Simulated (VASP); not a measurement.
Here is the system:

```
Tb
1.0
    1.82172    -3.15532     0.00000
    1.82172     3.15532     0.00000
    0.00000     0.00000     5.64697
Tb
2
Direct
  0.33333   0.66667   0.25000
  0.66667   0.33333   0.75000
```

These are PBE GGA, VASP's PBE PAW potentials (set 64) (plane waves; VASP 6.6.1) values and carry that method's errors. Settings: 480 eV cut-off, 10×10×6 Γ-centred mesh, first-order Methfessel-Paxton smearing of 0.10 eV, potentials Tb_3.

The 4f electrons are frozen in the core of the lanthanide potential, so the 4f levels and their magnetism are missing; the runs are not spin-polarised.

Each row applies one change to this cell, which was relaxed at other settings and keeps the small stress of the first row; at a fixed cut-off the stress holds a Pulay part, so it need not integrate to ΔE exactly. Stress is in GPa, positive when the cell is compressed.

```json
[
 {"change": "none", "ΔE (meV/atom)": "0.0", "σxx": "0.05", "σyy": "0.05", "σzz": "0.02", "largest shear component, with its sign (GPa)": "0.00", "largest force (eV/Å)": "0.000"},
 {"change": "uniaxial strain of +4.0 % along z", "ΔE (meV/atom)": "12.1", "σxx": "-0.92", "σyy": "-0.92", "σzz": "-2.90", "largest shear component, with its sign (GPa)": "0.00", "largest force (eV/Å)": "0.000"},
 {"change": "atom 1 (Tb) moved by -0.200 Å along x", "ΔE (meV/atom)": "12.1", "σxx": "-0.27", "σyy": "-0.31", "σzz": "0.44", "largest shear component, with its sign (GPa)": "-0.67", "largest force (eV/Å)": "0.232"},
 {"change": "uniaxial strain of +1.5 % along y with the ions relaxed", "ΔE (meV/atom)": "1.3", "σxx": "-0.21", "σyy": "-0.93", "σzz": "-0.39", "largest shear component, with its sign (GPa)": "0.00", "largest force (eV/Å)": "0.006"},
 {"change": "biaxial strain of +1.5 % in the yz plane", "ΔE (meV/atom)": "(withheld)", "σxx": "(withheld)", "σyy": "(withheld)", "σzz": "(withheld)", "largest shear component, with its sign (GPa)": "(withheld)", "largest force (eV/Å)": "(withheld)"},
 {"change": "atom 1 (Tb) moved by -0.150 Å along z", "ΔE (meV/atom)": "20.3", "σxx": "-0.22", "σyy": "-0.22", "σzz": "0.75", "largest shear component, with its sign (GPa)": "0.00", "largest force (eV/Å)": "0.537"},
 {"change": "atom 2 (Tb) moved by -0.150 Å along z", "ΔE (meV/atom)": "20.3", "σxx": "-0.22", "σyy": "-0.22", "σzz": "0.75", "largest shear component, with its sign (GPa)": "0.00", "largest force (eV/Å)": "0.537"},
 {"change": "atom 1 (Tb) moved by -0.050 Å along y", "ΔE (meV/atom)": "0.8", "σxx": "-0.15", "σyy": "0.21", "σzz": "0.05", "largest shear component, with its sign (GPa)": "0.00", "largest force (eV/Å)": "0.065"},
 {"change": "uniaxial strain of -1.5 % along z", "ΔE (meV/atom)": "1.9", "σxx": "0.49", "σyy": "0.49", "σzz": "1.21", "largest shear component, with its sign (GPa)": "0.00", "largest force (eV/Å)": "0.000"}
]
```

Question: Some entries are withheld; supply them.

Answer: 
- biaxial strain of +1.5 % in the yz plane, ΔE (meV/atom): 4.3
- biaxial strain of +1.5 % in the yz plane, σxx: -0.52
- biaxial strain of +1.5 % in the yz plane, σyy: -1.35
- biaxial strain of +1.5 % in the yz plane, σzz: -1.48
- biaxial strain of +1.5 % in the yz plane, largest shear component, with its sign (GPa): 0.00
- biaxial strain of +1.5 % in the yz plane, largest force (eV/Å): 0.018

Failed runs are left out, and for metals the shear rows, which the mesh's noise covers.

The compound is Tb in the hcp structure.
